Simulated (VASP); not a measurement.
Calculation: PBEsol GGA, VASP's PBE PAW potentials (set 64) (plane waves; VASP).

Input for VASP

POSCAR:
```
MoS2
1.0
  1.4816593197  -2.5663073232   0.0000000000
  1.4816593197   2.5663073232   0.0000000000
  0.0000000000   0.0000000000  10.7562002355
Mo S
2 4
Cartesian
  1.4816593197   0.8554374853   2.6890500589
  1.4816593197  -0.8554374853   8.0671501766
  1.4816593197   0.8554374853   9.6443496671
  1.4816593197  -0.8554374853   4.2662495493
  1.4816593197  -0.8554374853   1.1118505684
  1.4816593197   0.8554374853   6.4899506862
```

File KPOINTS:
```
Automatic mesh
0
Gamma
12 12 3
0 0 0
```

INCAR:
```
NSW = 40   # most ionic steps
IBRION = 2
PSTRESS = 300   # kbar
LCHARG = F
ALGO = Normal   # blocked Davidson
ISMEAR = 1
PREC = Accurate
ISIF = 3   # ions, shape and volume
LASPH = T   # aspherical one-centre terms
LWAVE = F
EDIFF = 1E-6   # SCF stop (eV)
NELM = 100   # most electronic steps
LMAXMIX = 4   # l cut-off of mixed one-centre charges
GGA = PS
EDIFFG = -0.02   # ionic stop
SYSTEM = MoS2
LREAL = F   # projection in real space or not
SIGMA = 0.1   # width (eV)
ENCUT = 500
```

POTCAR, in this order: Mo_sv S (PBE.64 set). Program: vasp_std.

The resulting files:

**OUTCAR**
```
 ion  position               nearest neighbor table
   1  0.333  0.667  0.250-   4 2.33   5 2.33   4 2.33   5 2.33   4 2.33   5 2.33
   2  0.667  0.333  0.750-   3 2.33   6 2.33   3 2.33   6 2.33   3 2.33   6 2.33
   3  0.333  0.667  0.897-   2 2.33   2 2.33   2 2.33
   4  0.667  0.333  0.397-   1 2.33   1 2.33   1 2.33
   5  0.667  0.333  0.103-   1 2.33   1 2.33   1 2.33
   6  0.333  0.667  0.603-   2 2.33   2 2.33   2 2.33
  LATTYP: Found a hexagonal cell.
 ALAT       =     2.9633169957
 C/A-ratio  =     3.6297838710
 Subroutine PRICEL returns:
 Original cell was already a primitive cell.
 Subroutine GETGRP returns: Found 24 space group operations
The static configuration has the point symmetry D_3d.
 The point group associated with its full space group is D_6h.
The dynamic configuration has the point symmetry D_3d.
 Subroutine INISYM returns: Found 24 space group operations
 Subroutine IBZKPT returns following result:
 Found     38 irreducible k-points:

 Following reciprocal coordinates:
            Coordinates               Weight
  0.000000  0.000000  0.000000      1.000000
  0.083333  0.000000  0.000000      6.000000
  0.166667  0.000000  0.000000      6.000000
  0.250000  0.000000  0.000000      6.000000
  0.333333 -0.000000  0.000000      6.000000
  0.416667 -0.000000  0.000000      6.000000
  0.500000  0.000000  0.000000      3.000000
  0.083333  0.083333  0.000000      6.000000
  0.166667  0.083333  0.000000     12.000000
  0.250000  0.083333  0.000000     12.000000
  0.333333  0.083333  0.000000     12.000000
  0.416667  0.083333  0.000000     12.000000
  0.166667  0.166667  0.000000      6.000000
  0.250000  0.166667  0.000000     12.000000
  0.333333  0.166667  0.000000     12.000000
  0.416667  0.166667  0.000000      6.000000
  0.250000  0.250000  0.000000      6.000000
  0.333333  0.250000  0.000000     12.000000
...
```

File OSZICAR:
```
       N       E                     dE             d eps       ncg     rms          rms(c)
DAV:   1     0.465552211153E+03    0.46555E+03   -0.29722E+04  2468   0.161E+03
DAV:   2    -0.230106556860E+02   -0.48856E+03   -0.47926E+03  2847   0.424E+02
DAV:   3    -0.471666465599E+02   -0.24156E+02   -0.23797E+02  3028   0.833E+01
DAV:   4    -0.476135227353E+02   -0.44688E+00   -0.44578E+00  2872   0.112E+01
DAV:   5    -0.476234234843E+02   -0.99007E-02   -0.98979E-02  2917   0.152E+00    0.472E+01
DAV:   6    -0.457410873140E+02    0.18823E+01   -0.11507E+01  2736   0.201E+01    0.171E+01
DAV:   7    -0.456068883613E+02    0.13420E+00   -0.57843E+00  2682   0.121E+01    0.950E+00
DAV:   8    -0.453088058593E+02    0.29808E+00   -0.16641E+00  2836   0.720E+00    0.404E+00
DAV:   9    -0.453221497595E+02   -0.13344E-01   -0.12998E-01  3055   0.171E+00    0.184E+00
DAV:  10    -0.453108107340E+02    0.11339E-01   -0.80665E-02  2795   0.164E+00    0.492E-01
DAV:  11    -0.453106717105E+02    0.13902E-03   -0.39896E-03  2899   0.363E-01    0.369E-01
DAV:  12    -0.453106439516E+02    0.27759E-04   -0.28914E-04  2870   0.911E-02    0.212E-01
DAV:  13    -0.453106059375E+02    0.38014E-04   -0.17166E-04  2922   0.705E-02    0.716E-02
DAV:  14    -0.453106062244E+02   -0.28686E-06   -0.13950E-05  2486   0.197E-02    0.558E-02
DAV:  15    -0.453106040111E+02    0.22133E-05   -0.62696E-06  2702   0.149E-02    0.216E-02
DAV:  16    -0.453106036869E+02    0.32420E-06   -0.70868E-07  1864   0.502E-03
   1 F= -.29994208E+02 E0= -.29994143E+02  d E =-.299942E+02
```

File OUTCAR:
```
------------------------ aborting loop because EDIFF is reached ----------------------------------------
  FORCE on cell =-STRESS in cart. coord.  units (eV):
  Direction    XX          YY          ZZ          XY          YZ          ZX
  --------------------------------------------------------------------------------------
  Total       15.2325184     15.2324958     15.3027443      0.0000000      0.0000000      0.0000000
  in kB      298.3571144    298.3566731    299.7326196      0.0000000      0.0000000      0.0000000
  external PRESSURE =      -1.1845310 kB  Pullay stress =     300.0000000 kB
  volume of cell :       81.80
      direct lattice vectors                 reciprocal lattice vectors
     1.481659320 -2.566307323  0.000000000     0.337459491 -0.194832472  0.000000000
     1.481659320  2.566307323  0.000000000     0.337459491  0.194832472  0.000000000
     0.000000000  0.000000000 10.756200235     0.000000000  0.000000000  0.092969634
 POSITION                                       TOTAL-FORCE (eV/Angst)
 -----------------------------------------------------------------------------------
      1.48166      0.85544      2.68905         0.000000      0.000000      0.000000
      1.48166     -0.85544      8.06715         0.000000     -0.000000      0.000000
      1.48166      0.85544      9.64435        -0.000000     -0.000000      0.008082
      1.48166     -0.85544      4.26625         0.000000      0.000000      0.008082
      1.48166     -0.85544      1.11185        -0.000000      0.000000     -0.008082
      1.48166      0.85544      6.48995        -0.000000      0.000000     -0.008082
 -----------------------------------------------------------------------------------
    total drift:                                0.000000      0.001443     -0.000031
  FREE ENERGIE OF THE ION-ELECTRON SYSTEM (eV)
  ---------------------------------------------------
  free  energy   TOTEN  =       -45.3106036869 eV

  energy  without entropy=      -45.3104078767  energy(sigma->0) =      -45.31053842
  enthalpy is  TOTEN    =       -29.9942083795 eV   P V=       15.3163953074

 reached required accuracy - stopping structural energy minimisation
```
(Selected blocks of OUTCAR.)

### OUTCAR
```
 val. band max:       11.7157080311   @ k =   0.1667   0.1667   0.0000

 cond. band min:      11.7593863078   @ k =   0.0000   0.0000   0.3333


 Fermi energy:        11.7442622559

 k-point     1 :       0.0000    0.0000    0.0000
  band No.  band energies     occupation
      1     -49.8591      2.00000
      2     -49.8590      2.00000
      3     -24.2294      2.00000
      4     -24.2275      2.00000
      5     -23.6940      2.00000
      6     -23.6940      2.00000
      7     -23.6940      2.00000
      8     -23.6940      2.00000
      9      -5.3277      2.00000
     10      -4.3019      2.00000
     11      -3.8705      2.00000
     12      -2.1237      2.00000
     13       2.7507      2.00000
     14       5.4378      2.00000
     15       6.3540      2.00000
     16       8.0454      2.00000
     17       8.0454      2.00000
     18       8.1091      2.00000
     19       8.1091      2.00000
     20       9.2660      2.00000
     21       9.2661      2.00000
     22       9.2934      2.00000
     23       9.5480      2.00000
     24       9.5481      2.00000
     25      11.5737      2.03662
     26      12.0150     -0.00087
     27      13.5660     -0.00000
     28      13.5661     -0.00000
     29      13.8120      0.00000
     30      13.8121      0.00000
     31      13.9428      0.00000

 k-point     2 :       0.0833    0.0000    0.0000
  band No.  band energies     occupation
      1     -49.8526      2.00000
      2     -49.8526      2.00000
      3     -24.2182      2.00000
      4     -24.2164      2.00000
      5     -23.7482      2.00000
      6     -23.7482      2.00000
      7     -23.7060      2.00000
      8     -23.7060      2.00000
      9      -5.1885      2.00000
     10      -4.2135      2.00000
     11      -3.7325      2.00000
     12      -2.0888      2.00000
     13       2.9077      2.00000
     14       5.5913      2.00000
     15       6.1687      2.00000
     16       7.7262      2.00000
     17       7.8321      2.00000
...
```

Without a dispersion term in the relaxation, distances and binding between the weakly bound layers, chains or molecules are unreliable, and so is what depends on them.

The compound is MoS2 in the 2H layered structure. It was relaxed first under an external pressure of 30 GPa. At this pressure and level it is a metal with overlapping bands: the 26th band, which a semiconductor with these 52 electrons would fill, is empty at Γ. The printed band edges are only the mesh levels nearest the Fermi energy, not the edges of a gap.
